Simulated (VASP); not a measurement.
Output of a VASP run:

File OUTCAR:
```
 ion  position               nearest neighbor table
   1  0.333  0.667  0.250-   4 2.54   5 2.54   4 2.54   5 2.54   4 2.54   5 2.54
   2  0.667  0.333  0.750-   3 2.54   6 2.54   3 2.54   6 2.54   3 2.54   6 2.54
   3  0.333  0.667  0.861-   2 2.54   2 2.54   2 2.54
   4  0.667  0.333  0.361-   1 2.54   1 2.54   1 2.54
   5  0.667  0.333  0.139-   1 2.54   1 2.54   1 2.54
   6  0.333  0.667  0.639-   2 2.54   2 2.54   2 2.54
  LATTYP: Found a hexagonal cell.
 ALAT       =     3.3220806208
 C/A-ratio  =     4.5261194315
 Subroutine PRICEL returns:
 Original cell was already a primitive cell.
 Subroutine GETGRP returns: Found 24 space group operations
The static configuration has the point symmetry D_3d.
 The point group associated with its full space group is D_6h.
The dynamic configuration has the point symmetry D_3d.
 Subroutine INISYM returns: Found 24 space group operations
 Subroutine IBZKPT returns following result:
 Found      7 irreducible k-points:

 Following reciprocal coordinates:
            Coordinates               Weight
  0.000000  0.000000  0.000000      1.000000
  0.166667  0.000000  0.000000      6.000000
  0.333333  0.000000  0.000000      6.000000
  0.500000  0.000000  0.000000      3.000000
  0.166667  0.166667  0.000000      6.000000
  0.333333  0.166667  0.000000     12.000000
  0.333333  0.333333  0.000000      2.000000
   k-points           NKPTS =      7   k-points in BZ     NKDIM =      7   number of bands    NBANDS=     31
   number of dos      NEDOS =    301   number of ions     NIONS =      6
   total plane-waves  NPLWV =  87808
   dimension x,y,z NGX =    28 NGY =   28 NGZ =  112
   dimension x,y,z NGXF=    56 NGYF=   56 NGZF=  224
   ions per type =               2   4
   PREC   = accura    normal or accurate (medium, high low for compatibility)
   ISTART =      0    job   : 0-new  1-cont  2-samecut
   ICHARG =      2    charge: 1-file 2-atom 10-const
   ISPIN  =      1    spin polarized calculation?
   LNONCOLLINEAR =      F non collinear calculations
   LSORBIT =      F    spin-orbit coupling
   INIWAV =      1    electr: 0-lowe 1-rand  2-diag
   ENCUT  =  520.0 eV  38.22 Ry    6.18 a.u.   6.18  6.18 27.96*2*pi/ulx,y,z
   NELM   =    100;   NELMIN=  2; NELMDL= -5     # of ELM steps
   EDIFF  = 0.1E-05   stopping-criterion for ELM
   LREAL  =      F    real-space projection
   NLSPLINE    = F    spline interpolate recip. space projectors
   LMAXMIX     =    4 max onsite mixed and CHGCAR
   VOSKOWN=      0    Vosko Wilk Nusair interpolation
   EDIFFG = 0.1E-04   stopping-criterion for IOM
   NSW    =      0    number of steps for IOM
   NBLOCK =      1;   KBLOCK =      1    inner block; outer block
   IBRION =     -1    ionic relax: 0-MD 1-quasi-New 2-CG
   NFREE  =      0    steps in history (QN), initial steepest desc. (CG)
   ISIF   =      2    stress and relaxation
   ISYM   =      2    0-nonsym 1-usesym 2-fastsym
   TEIN   =    0.0    initial temperature
   TEBEG  =    0.0;   TEEND  =   0.0 temperature during run
   SMASS  =  -3.00    Nose mass-parameter (am)
   PSTRESS=    0.0 pullay stress
   NELECT =      52.0000    total number of electrons
   EFERMI =   0.00;   METHOD = LEGACY
   ISMEAR =     0;   SIGMA  =   0.05  broadening in eV -4-tet -1-fermi 0-gaus
   IALGO  =     38    algorithm
   LDIAG  =      T    sub-space diagonalisation (order eigenvalues)
   IMIX   =      4    mixing-type and parameters
     AMIX     =   0.40;   BMIX     =  1.00
     AMIX_MAG =   1.60;   BMIX_MAG =  1.00
     AMIN     =   0.10
   GGA     = PE    functional components
   VOSKOWN =     0    Vosko Wilk Nusair interpolation
   LHFCALC =     F    Hartree Fock is set to
   LHFONE  =     F    Hartree Fock one center treatment
   AEXX    =    0.0000 exact exchange contribution
   IVDW    =     0    specifies the selected vdW correction
   LEPSILON=     F    determine dielectric tensor
   LRPA    =     F    only Hartree local field effects (RPA)
  energy-cutoff  :      520.00
  volume of cell :      143.71
      direct lattice vectors                 reciprocal lattice vectors
...
```

OSZICAR:
```
       N       E                     dE             d eps       ncg     rms          rms(c)
DAV:   1     0.446822083936E+03    0.44682E+03   -0.28627E+04   490   0.152E+03
DAV:   2    -0.151929735182E+02   -0.46202E+03   -0.45220E+03   554   0.371E+02
DAV:   3    -0.413693942693E+02   -0.26176E+02   -0.26008E+02   573   0.756E+01
DAV:   4    -0.420493996429E+02   -0.68001E+00   -0.67790E+00   528   0.112E+01
DAV:   5    -0.420676973862E+02   -0.18298E-01   -0.18291E-01   583   0.168E+00    0.241E+01
DAV:   6    -0.408155443694E+02    0.12522E+01   -0.18427E+01   486   0.213E+01    0.742E+00
DAV:   7    -0.403491181695E+02    0.46643E+00   -0.11846E+01   493   0.149E+01    0.668E+00
DAV:   8    -0.399791786576E+02    0.36994E+00   -0.15934E+00   547   0.644E+00    0.154E+00
DAV:   9    -0.399811975118E+02   -0.20189E-02   -0.16470E-01   574   0.189E+00    0.926E-01
DAV:  10    -0.399766099776E+02    0.45875E-02   -0.33939E-02   568   0.101E+00    0.143E-01
DAV:  11    -0.399770353070E+02   -0.42533E-03   -0.11413E-03   533   0.192E-01    0.536E-02
DAV:  12    -0.399771320448E+02   -0.96738E-04   -0.47184E-04   559   0.122E-01    0.236E-02
DAV:  13    -0.399771701053E+02   -0.38061E-04   -0.58494E-05   462   0.364E-02    0.103E-02
DAV:  14    -0.399771755351E+02   -0.54298E-05   -0.17504E-05   542   0.209E-02    0.431E-03
DAV:  15    -0.399771757964E+02   -0.26134E-06   -0.84223E-07   351   0.487E-03
   1 F= -.39977176E+02 E0= -.39977176E+02  d E =-.117354E-27
```

OUTCAR:
```
------------------------ aborting loop because EDIFF is reached ----------------------------------------
  FORCE on cell =-STRESS in cart. coord.  units (eV):
  Direction    XX          YY          ZZ          XY          YZ          ZX
  --------------------------------------------------------------------------------------
  Total       -0.0205657     -0.0205657      0.0297383      0.0000000      0.0000000      0.0000000
  in kB       -0.2292804     -0.2292805      0.3315431      0.0000000      0.0000000      0.0000000
  external PRESSURE =      -0.0423392 kB  Pullay stress =       0.0000000 kB
  volume of cell :      143.71
      direct lattice vectors                 reciprocal lattice vectors
     1.661040123 -2.877006319  0.000000000     0.301016209 -0.173791763  0.000000000
     1.661040123  2.877006319  0.000000000     0.301016209  0.173791763  0.000000000
     0.000000000  0.000000000 15.036133651     0.000000000  0.000000000  0.066506459
  FREE ENERGIE OF THE ION-ELECTRON SYSTEM (eV)
  ---------------------------------------------------
  free  energy   TOTEN  =       -39.9771757964 eV

  energy  without entropy=      -39.9771757964  energy(sigma->0) =      -39.97717580
```
(Selected blocks of OUTCAR.)

### POSCAR
```
MoSe2
1
    1.6610401229    -2.8770063193     0.0000000000
    1.6610401229     2.8770063193     0.0000000000
    0.0000000000     0.0000000000    15.0361336509
Mo Se
2 4
Direct
  0.3333330000   0.6666670000   0.2500000000
  0.6666670000   0.3333330000   0.7500000000
  0.3333330000   0.6666670000   0.8611255237
  0.6666670000   0.3333330000   0.3611255237
  0.6666670000   0.3333330000   0.1388744763
  0.3333330000   0.6666670000   0.6388744763
```

Task: Write an INCAR and KPOINTS that could have produced this output.

Result: One answer among several that fit: the input of the run itself, PBE GGA, plane waves, VASP's PBE PAW potentials (set 64).

KPOINTS:
```
Automatic
0
G
  6 6 1
```

INCAR:
```
LREAL=.FALSE.   ! projection in real space or not
LWAVE=.TRUE.
EDIFF=1E-6   ! SCF stop (eV)
ALGO=Normal   ! blocked Davidson
ENCUT=520   ! plane-wave cut-off (eV)
SIGMA=0.05   ! width (eV)
PREC=Accurate
ISMEAR=0   ! Gaussian
LMAXMIX=4   ! l cut-off of mixed one-centre charges
LCHARG=.FALSE.
GGA=PE   ! PBE
LASPH=.TRUE.
NELM=100
SYSTEM=MoSe2
```

POTCAR, in this order: Mo_sv Se (PBE.64 set). Program: vasp_std.

Without a dispersion term in the relaxation, distances and binding between the weakly bound layers, chains or molecules are unreliable, and so is what depends on them.

The compound is MoSe2 in the 2H layered structure. It was relaxed first, which changed the volume by +19 %.
